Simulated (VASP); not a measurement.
```
PbSe
1.0
    0.00000     3.10634     3.10634
    3.10634     0.00000     3.10634
    3.10634     3.10634     0.00000
Pb Se
1 1
Direct
  0.00000   0.00000   0.00000
  0.50000   0.50000   0.50000
```

Level of theory: PBE GGA, VASP's PBE PAW potentials (set 64) (plane waves; VASP). Numerical set-up: 480 eV cut-off, 10×10×10 Γ-centred mesh, Gaussian smearing of 0.050 eV, potentials Pb_d Se.

Unless said otherwise, spin-orbit coupling is left out, though it shifts the bands of the heavy elements here.

Each row applies one change to this cell, which was relaxed at other settings and keeps the small stress of the first row; at a fixed cut-off the stress holds a Pulay part, so it need not integrate to ΔE exactly. Stress is in GPa, positive when the cell is compressed; gaps are those on the k-mesh, and 0.00 means metallic.

```json
[
 {"change": "none", "ΔE (meV/atom)": "0.0", "σxx": "0.11", "σyy": "0.11", "σzz": "0.11", "largest shear component, with its sign (GPa)": "0.00", "gap (eV)": "0.43"},
 {"change": "shear strain γ_xy = +0.5 %", "ΔE (meV/atom)": "0.0", "σxx": "0.11", "σyy": "0.11", "σzz": "0.11", "largest shear component, with its sign (GPa)": "-0.09", "gap (eV)": "0.41"},
 {"change": "shear strain γ_xy = -0.5 %", "ΔE (meV/atom)": "0.0", "σxx": "0.11", "σyy": "0.11", "σzz": "0.11", "largest shear component, with its sign (GPa)": "0.09", "gap (eV)": "0.41"},
 {"change": "shear strain γ_xy = +1.0 %", "ΔE (meV/atom)": "0.2", "σxx": "0.11", "σyy": "0.11", "σzz": "0.11", "largest shear component, with its sign (GPa)": "-0.17", "gap (eV)": "0.39"},
 {"change": "shear strain γ_xy = -1.0 %", "ΔE (meV/atom)": "0.2", "σxx": "0.11", "σyy": "0.11", "σzz": "0.11", "largest shear component, with its sign (GPa)": "0.17", "gap (eV)": "0.39"},
 {"change": "shear strain γ_xy = +1.5 %", "ΔE (meV/atom)": "0.4", "σxx": "0.12", "σyy": "0.12", "σzz": "0.11", "largest shear component, with its sign (GPa)": "-0.26", "gap (eV)": "0.37"},
 {"change": "shear strain γ_xy = -1.5 %", "ΔE (meV/atom)": "0.4", "σxx": "0.11", "σyy": "0.11", "σzz": "0.11", "largest shear component, with its sign (GPa)": "0.26", "gap (eV)": "0.37"},
 {"change": "shear strain γ_xy = +2.0 %", "ΔE (meV/atom)": "0.6", "σxx": "0.12", "σyy": "0.12", "σzz": "0.11", "largest shear component, with its sign (GPa)": "-0.35", "gap (eV)": "0.34"},
 {"change": "shear strain γ_xy = -2.0 %", "ΔE (meV/atom)": "0.6", "σxx": "0.12", "σyy": "0.12", "σzz": "0.11", "largest shear component, with its sign (GPa)": "0.35", "gap (eV)": "0.34"},
 {"change": "shear strain γ_xy = +2.5 %", "ΔE (meV/atom)": "1.0", "σxx": "0.12", "σyy": "0.12", "σzz": "0.10", "largest shear component, with its sign (GPa)": "-0.43", "gap (eV)": "0.32"},
 {"change": "shear strain γ_xy = -2.5 %", "ΔE (meV/atom)": "1.0", "σxx": "0.12", "σyy": "0.12", "σzz": "0.10", "largest shear component, with its sign (GPa)": "0.43", "gap (eV)": "0.32"},
 {"change": "shear strain γ_xy = +3.0 %", "ΔE (meV/atom)": "1.5", "σxx": "0.12", "σyy": "0.12", "σzz": "0.10", "largest shear component, with its sign (GPa)": "-0.52", "gap (eV)": "0.30"},
 {"change": "shear strain γ_xy = -3.0 %", "ΔE (meV/atom)": "1.5", "σxx": "0.12", "σyy": "0.12", "σzz": "0.10", "largest shear component, with its sign (GPa)": "0.52", "gap (eV)": "0.30"}
]
```

Failed runs are left out, and for metals the shear rows, which the mesh's noise covers.

The compound is PbSe in the rock salt structure.
